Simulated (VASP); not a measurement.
# CdS (CdS, zinc blende, strained to Si (110)) (Imm2) in VASP: single point with PBE

Aim: the single point of CdS (CdS, zinc blende, strained to Si (110)) with PBE.

Everything below comes from runs of VASP 6.6.1. Logs are shortened: lines on timing, memory, paths and dates and some standing lists are left out, and cuts for length are marked.

## Step 1: The cell of the first run

The structure is orthorhombic, space group Imm2 (No. 44). The conventional cell has a = 3.840 Å, b = 4.253 Å, c = 5.431 Å, α = 90.00°, β = 90.00°, γ = 90.00°. Within 3.1 Å of Cd (site symmetry mm2) lie 4 S at 2.35 to 2.52 Å. S (site symmetry mm2) has 4 Cd at 2.35 to 2.52 Å within 3.1 Å.

## Step 2: Single point, PBE

File INCAR:

```
PREC = Accurate
ENCUT = 520
EDIFF = 1E-7
ISMEAR = 0
SIGMA = 0.01
LREAL = False
LASPH = True
NELM = 80
ALGO = Normal
ISIF = 2
LWAVE = False
LCHARG = False
GGA = PE
NBANDS = 26
```

File KPOINTS:

```
regular mesh
0
Gamma
  8 6 8
```

File POSCAR:

```
CdS
1.0
    3.8402969286      0.0000000000      0.0000000000
    0.0000000000      5.4310000000      0.0000000000
    0.0000000000      0.0000000000      4.2528937354
Cd S
2 2
Direct
    0.0000000000      0.0000000000      0.0000000000
    0.5000000000      0.5000000000      0.5000000000
    0.5000000000      0.7500000000      0.0000000000
    0.0000000000      0.2500000000      0.5000000000
```

Potentials or basis: VASP PAW PBE potentials, release 64 (Cd, S).

Launch:

```bash
$ cat potpaw_PBE.64/Cd/POTCAR potpaw_PBE.64/S/POTCAR > POTCAR
$ mpirun -np 1 vasp_std > vasp.out
```

OUTCAR:

```text
PREC = Accurate
   ENCUT = 520
   EDIFF = 1E-7
   ISMEAR = 0
   LREAL = False
   LASPH = True
   NELM = 80
   ISIF = 2
   GGA = PE

 ion  position               nearest neighbor table
   1  0.000  0.000  0.000-   3 2.35   3 2.35   4 2.52   4 2.52
   2  0.500  0.500  0.500-   4 2.35   4 2.35   3 2.52   3 2.52
   3  0.500  0.750  0.000-   1 2.35   1 2.35   2 2.52   2 2.52
   4  0.000  0.250  0.500-   2 2.35   2 2.35   1 2.52   1 2.52

  LATTYP: Found a simple orthorhombic cell.
 ALAT       =     3.8402969286
 B/A-ratio  =     1.1074387774
 C/A-ratio  =     1.4142135624

  Lattice vectors:

 A1 = (  -3.8402969286,   0.0000000000,   0.0000000000)
 A2 = (   0.0000000000,   0.0000000000,   4.2528937354)
 A3 = (   0.0000000000,   5.4310000000,   0.0000000000)

Analysis of symmetry for initial positions (statically):
=====================================================================
 Subroutine PRICEL returns following result:

  LATTYP: Found a body centered orthorhombic cell.
 ALAT       =     3.8402969286
 B/A-ratio  =     1.1074387774
 C/A-ratio  =     1.4142135624

  Lattice vectors:

 A1 = (   1.9201484643,   2.7155000000,   2.1264468677)
 A2 = (  -1.9201484643,   2.7155000000,  -2.1264468677)
 A3 = (  -1.9201484643,  -2.7155000000,   2.1264468677)

   2 primitive cells build up your supercell.

 Routine SETGRP: Setting up the symmetry group for a
 simple orthorhombic supercell.

 Subroutine GETGRP returns: Found  4 space group operations
 (whereof  4 operations were pure point group operations)
 out of a pool of  8 trial point group operations.

The static configuration has the point symmetry C_2v.

Analysis of symmetry for dynamics (positions and initial velocities):
=====================================================================
 Subroutine PRICEL returns following result:

  LATTYP: Found a body centered orthorhombic cell.
 ALAT       =     3.8402969286
 B/A-ratio  =     1.1074387774
 C/A-ratio  =     1.4142135624

  Lattice vectors:

 A1 = (   1.9201484643,   2.7155000000,   2.1264468677)
 A2 = (  -1.9201484643,   2.7155000000,  -2.1264468677)
 A3 = (  -1.9201484643,  -2.7155000000,   2.1264468677)

   2 primitive cells build up your supercell.

 Routine SETGRP: Setting up the symmetry group for a
 simple orthorhombic supercell.

 Subroutine GETGRP returns: Found  4 space group operations
 (whereof  4 operations were pure point group operations)
 out of a pool of  8 trial point group operations.

The dynamic configuration has the point symmetry C_2v.

 Subroutine INISYM returns: Found  4 space group operations
 (whereof  4 operations are pure point group operations),
 and found     2 'primitive' translations

----------------------------------------------------------------------------------------

                                     Primitive cell

  volume of cell :      44.3506

  direct lattice vectors                    reciprocal lattice vectors
     1.920148464  2.715500000  2.126446868     0.000000000  0.184128153  0.235134020
    -1.920148464  2.715500000 -2.126446868    -0.260396531  0.184128153  0.000000000
    -1.920148464 -2.715500000  2.126446868    -0.260396531  0.000000000  0.235134020

  length of vectors
     3.947491185  3.947491185  3.947491185     0.298648931  0.318919316  0.350848060

  position of ions in fractional coordinates (direct lattice)
     0.000000000  0.000000000  0.000000000
     0.750000000  0.250000000  0.500000000

  ion indices of the primitive-cell ions
   primitive index   ion index
                 1           1
                 2           3

----------------------------------------------------------------------------------------

 KPOINTS: regular mesh

Automatic generation of k-mesh.
 Grid dimensions read from file:
 generate k-points for:    8    6    8

 Generating k-lattice:

  Cartesian coordinates                     Fractional coordinates (reciprocal lattice)
     0.032549566  0.000000000  0.000000000     0.125000000  0.000000000  0.000000000
     0.000000000  0.030688026  0.000000000     0.000000000  0.166666667  0.000000000
     0.000000000  0.000000000  0.029391752     0.000000000  0.000000000  0.125000000

  Length of vectors
     0.032549566  0.030688026  0.029391752

  Shift w.r.t. Gamma in fractional coordinates (k-lattice)
     0.000000000  0.000000000  0.000000000

 Subroutine IBZKPT returns following result:
 ===========================================

 Found    100 irreducible k-points:

 Following reciprocal coordinates:
            Coordinates               Weight
  0.000000  0.000000  0.000000      1.000000
  0.125000  0.000000  0.000000      2.000000
  0.250000  0.000000  0.000000      2.000000
  0.375000  0.000000  0.000000      2.000000
  0.500000  0.000000  0.000000      1.000000
  0.000000  0.166667  0.000000      2.000000
[... 16 lines left out ...]
  0.250000  0.000000  0.125000      4.000000
  0.375000  0.000000  0.125000      4.000000
 [... further k-points ...]
   k-points           NKPTS =    100   k-points in BZ     NKDIM =    100   number of bands    NBANDS=     26
   number of dos      NEDOS =    301   number of ions     NIONS =      4
   total plane-waves  NPLWV =  38400
   dimension x,y,z NGX =    30 NGY =   40 NGZ =   32
   dimension x,y,z NGXF=    60 NGYF=   80 NGZF=   64
   ions per type =               2   2
   NGX,Y,Z   is equivalent  to a cutoff of  12.99, 12.24, 12.51 a.u.
   NGXF,Y,Z  is equivalent  to a cutoff of  25.97, 24.49, 25.02 a.u.
 SYSTEM =  unknown system
   PREC   = accura    normal or accurate (medium, high low for compatibility)
   ISTART =      0    job   : 0-new  1-cont  2-samecut
   ICHARG =      2    charge: 1-file 2-atom 10-const
   ISPIN  =      1    spin polarized calculation?
   LNONCOLLINEAR =      F non collinear calculations
   LSORBIT =      F    spin-orbit coupling
   LASPH  =      T    aspherical Exc in radial PAW
   ENCUT  =  520.0 eV  38.22 Ry    6.18 a.u.   7.14 10.10  7.91*2*pi/ulx,y,z
   NELM   =     80;   NELMIN=  2; NELMDL= -5     # of ELM steps
   EDIFF  = 0.1E-06   stopping-criterion for ELM
   LREAL  =      F    real-space projection
   EDIFFG = 0.1E-05   stopping-criterion for IOM
   NSW    =      0    number of steps for IOM
   IBRION =     -1    ionic relax: 0-MD 1-quasi-New 2-CG
   NFREE  =      0    steps in history (QN), initial steepest desc. (CG)
   ISIF   =      2    stress and relaxation
   ISYM   =      2    0-nonsym 1-usesym 2-fastsym
   POTIM  = 0.5000    time-step for ionic-motion
   TEBEG  =    0.0;   TEEND  =   0.0 temperature during run
   PSTRESS=    0.0 pullay stress
   NELECT =      36.0000    total number of electrons
   NUPDOWN=      -1.0000    fix difference up-down
   EMIN   =  10.00;   EMAX   =-10.00  energy-range for DOS
   EFERMI =   0.00;   METHOD = LEGACY
   ISMEAR =     0;   SIGMA  =   0.01  broadening in eV -4-tet -1-fermi 0-gaus
   EFERMI_NEDOS =   21; number of points for ismear=-14 and -15
   IALGO  =     38    algorithm
   IMIX   =      4    mixing-type and parameters
     AMIX     =   0.40;   BMIX     =  1.00
     AMIX_MAG =   1.60;   BMIX_MAG =  1.00
  volume/ion in A,a.u.               =      22.18       149.65
  Fermi-wavevector in a.u.,A,eV,Ry     =   1.212084  2.290506 19.988958  1.469147
  Thomas-Fermi vector in A             =   2.347579
   LORBIT       =      0    0 simple, 1 ext, 2 COOP (PROOUT), +10 PAW based schemes
   GGA     = PE    functional components
   LHFCALC =     F    Hartree Fock is set to
   AEXX    =    0.0000 exact exchange contribution
   IVDW    =     0    specifies the selected vdW correction
   LEPSILON=     F    determine dielectric tensor
   LRPA    =     F    only Hartree local field effects (RPA)
 non-spin polarized calculation
 Gauss-broadening in eV      SIGMA  =   0.01
  energy-cutoff  :      520.00
  volume of cell :       88.70
 maximum number of plane-waves:      2408
 NGX is ok and might be reduce to    30
   NGX = 15   NGY = 21   NGZ = 15

 number of electron      35.9999990 magnetization

 Free energy of the ion-electron system (eV)
  ---------------------------------------------------
  ext. energy  EPLUGINS =         0.00000000
  ---------------------------------------------------
  free energy    TOTEN  =       -11.49799986 eV

  energy without entropy =      -11.49799986  energy(sigma->0) =      -11.49799986

 E-fermi :   2.5777     XC(G=0):  -9.6877

 val. band max:        2.5022182034   @ k =   0.0000   0.0000   0.0000
 cond. band min:       3.6971929037   @ k =   0.0000   0.0000   0.0000
 fundamental gap:      1.1949747003
 Fermi energy:         2.5776579352

 k-point     1 :       0.0000    0.0000    0.0000
  band No.  band energies     occupation
      1     -10.8014      2.00000
      2     -10.0921      2.00000
      3      -5.9836      2.00000
      4      -5.8730      2.00000
      5      -5.8227      2.00000
      6      -5.6928      2.00000
[... 18 lines left out ...]
     25      12.5050      0.00000
     26      13.4445      0.00000

 k-point     2 :       0.1250    0.0000    0.0000
  band No.  band energies     occupation
      1     -10.7403      2.00000
      2     -10.0874      2.00000
      3      -5.9488      2.00000
      4      -5.8335      2.00000
      5      -5.8032      2.00000
      6      -5.6769      2.00000
[... 18 lines left out ...]
     25      11.9740      0.00000
     26      12.3985      0.00000

 k-point     3 :       0.2500    0.0000    0.0000
  band No.  band energies     occupation
      1     -10.5804      2.00000
      2     -10.0863      2.00000
      3      -5.8126      2.00000
      4      -5.7494      2.00000
      5      -5.7432      2.00000
      6      -5.6762      2.00000
[... 18 lines left out ...]
     25      11.1508      0.00000
     26      11.2649      0.00000

 k-point     4 :       0.3750    0.0000    0.0000
  band No.  band energies     occupation
      1     -10.3828      2.00000
      2     -10.1195      2.00000
      3      -5.6720      2.00000
      4      -5.6659      2.00000
      5      -5.6636      2.00000
      6      -5.5257      2.00000
[... 18 lines left out ...]
     25      10.1914      0.00000
     26      10.3512      0.00000

 k-point     5 :       0.5000    0.0000    0.0000
  band No.  band energies     occupation
      1     -10.2166      2.00000
      2     -10.2166      2.00000
      3      -5.6461      2.00000
      4      -5.6461      2.00000
      5      -5.5803      2.00000
      6      -5.5803      2.00000
[... 18 lines left out ...]
     25       9.5504      0.00000
     26       9.5504      0.00000

 k-point     6 :       0.0000    0.1667    0.0000
  band No.  band energies     occupation
      1     -10.7518      2.00000
      2     -10.1357      2.00000
      3      -5.9622      2.00000
      4      -5.8583      2.00000
      5      -5.7936      2.00000
      6      -5.6845      2.00000
[... 427 lines left out ...]
 k-point    21 :       0.0000    0.0000    0.1250
  band No.  band energies     occupation
      1     -10.7573      2.00000
      2     -10.1015      2.00000
      3      -5.9702      2.00000
      4      -5.8536      2.00000
      5      -5.7907      2.00000
      6      -5.6795      2.00000
[... 18 lines left out ...]
     25      12.0889      0.00000
     26      13.0651      0.00000

 k-point    22 :       0.1250    0.0000    0.1250
  band No.  band energies     occupation
      1     -10.6982      2.00000
      2     -10.0947      2.00000
      3      -5.9367      2.00000
      4      -5.8131      2.00000
      5      -5.7712      2.00000
      6      -5.6658      2.00000
[... 18 lines left out ...]
     25      11.5647      0.00000
     26      11.6012      0.00000

 k-point    23 :       0.2500    0.0000    0.1250
  band No.  band energies     occupation
      1     -10.5441      2.00000
      2     -10.0878      2.00000
      3      -5.8058      2.00000
      4      -5.7332      2.00000
      5      -5.7054      2.00000
      6      -5.6669      2.00000
[... 18 lines left out ...]
     25      10.3343      0.00000
     26      11.0204      0.00000

 k-point    24 :       0.3750    0.0000    0.1250
  band No.  band energies     occupation
      1     -10.3556      2.00000
      2     -10.1126      2.00000
      3      -5.6636      2.00000
      4      -5.6488      2.00000
      5      -5.6331      2.00000
      6      -5.5386      2.00000
[... 18 lines left out ...]
     25      10.2052      0.00000
     26      11.2714      0.00000

 [... further k-points ...]
[... 5 lines left out ...]
  --------------------------------------------------------------------------------------
  -------------------------------------------------------------------------------------
  Total       12.4767052      7.7224705      2.9402842      0.0000000      0.0000000      0.0000000
  in kB      225.3623477    139.4882748     53.1093215      0.0000000      0.0000000      0.0000000
  external PRESSURE =     139.3199814 kB  Pullay stress =       0.0000000 kB

 VOLUME and BASIS-vectors are now :
 -----------------------------------------------------------------------------
  energy-cutoff  :      520.00
  volume of cell :       88.70
      direct lattice vectors                 reciprocal lattice vectors
     3.840296929  0.000000000  0.000000000     0.260396531  0.000000000  0.000000000
     0.000000000  5.431000000  0.000000000     0.000000000  0.184128153  0.000000000
     0.000000000  0.000000000  4.252893735     0.000000000  0.000000000  0.235134020

 POSITION                                       TOTAL-FORCE (eV/Angst)
 -----------------------------------------------------------------------------------
      0.00000      0.00000      0.00000        -0.000000      1.231990      0.000000
      1.92015      2.71550      2.12645        -0.000000      1.231990     -0.000000
      1.92015      4.07325      0.00000         0.000000     -1.231990     -0.000000
      0.00000      1.35775      2.12645         0.000000     -1.231990      0.000000
 -----------------------------------------------------------------------------------
    total drift:                                0.000000      0.000339      0.000000

  FREE ENERGIE OF THE ION-ELECTRON SYSTEM (eV)
  ---------------------------------------------------
  free  energy   TOTEN  =       -11.4979998605 eV

  energy  without entropy=      -11.4979998605  energy(sigma->0) =      -11.49799986
```

Wall time 2.5 min (1 thread of AMD EPYC 7R43 (Zen 3), shared host); peak memory 0.28 GiB.

What came out:

- Free energy: -11.4980 eV
- Pressure: 13.9 GPa
- Largest force: 1.232 eV/Å
- Band gap on the k mesh: 1.20 eV

Forces on the atoms (eV/Å):
```
Cd   0.000  1.232  0.000
Cd   0.000  1.232  0.000
S    0.000 -1.232  0.000
S    0.000 -1.232  0.000
```

Levels at points of the mesh, in eV from the valence-band top:
```tsv
k point	band 14	band 15	band 16	band 17	band 18	band 19	band 20	band 21	band 22	band 23
(0.00, 0.00, 0.00)	-3.04	-2.07	-0.35	-0.13	0.00	1.19	2.74	4.36	5.69	6.49
(0.50, 0.00, 0.00)	-4.14	-2.46	-2.46	-1.40	-1.40	4.01	4.01	5.94	5.94	6.85
(0.00, 0.50, 0.00)	-2.52	-1.83	-1.83	-1.10	-1.10	3.55	3.55	4.72	4.72	7.73
(0.50, 0.50, 0.00)	-5.30	-1.38	-1.38	-1.16	-1.16	2.70	2.70	6.15	6.15	7.26
(0.00, 0.00, 0.50)	-3.93	-2.49	-2.49	-0.92	-0.92	4.73	4.73	5.72	5.72	7.12
(0.50, 0.00, 0.50)	-4.73	-2.42	-2.42	-2.26	-2.26	3.29	3.29	4.46	4.46	9.02
(0.00, 0.50, 0.50)	-5.23	-0.89	-0.89	-0.81	-0.81	3.28	3.28	6.79	6.79	7.22
(0.50, 0.50, 0.50)	-4.72	-2.98	-2.98	-2.67	-2.67	5.41	5.41	5.76	5.76	7.75
```

Caveat: forces of over 1 eV/Å act on the atoms, so gaps and moduli don't describe the material at rest. As with any semilocal functional, this PBE gap is likely too small.
